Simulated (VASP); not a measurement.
## Mo$_{3}$Ta (ordered alloy cell): computed properties

The numbers are results of PBEsol GGA, VASP's PBE PAW potentials (set 64) (plane waves; VASP), not measurements.

```json
{
 "space_group": "R-3m (166)",
 "cell": "a = 8.922 Å, b = 8.922 Å, c = 2.759 Å, α = 90.00°, β = 90.00°, γ = 120.00°",
 "volume_per_atom": "15.85 Å³/atom",
 "band gap (over mesh and band path)": "none (metal, semimetal or under 0.01 eV)",
 "density": "12.28 g/cm³"
}
```

Space group R-3m, hexagonal axes (No. 166); a = b = 8.9221 Å, c = 2.7588 Å, α = β = 90.00°, γ = 120.00°

```
atom  site  symmetry       x       y       z
----  ----  --------  ------  ------  ------
Ta      3a       -3m  0.0000  0.0000  0.0000
Mo      9e      .2/m  0.0000  0.5000  0.0000
```
(The calculation used a cell of 4 atoms; values per cell refer to that cell.)

Unless said otherwise, spin-orbit coupling is left out, though it shifts the bands of the heavy elements here.

The structure was generated: Mo3Ta was put into an ordered model structure (R-3m), which need not be its known phase. It was relaxed first. Symmetry was kept, so distortions that lower it aren't found. The electron count is odd and the run is not spin-polarised, which forces a metal.
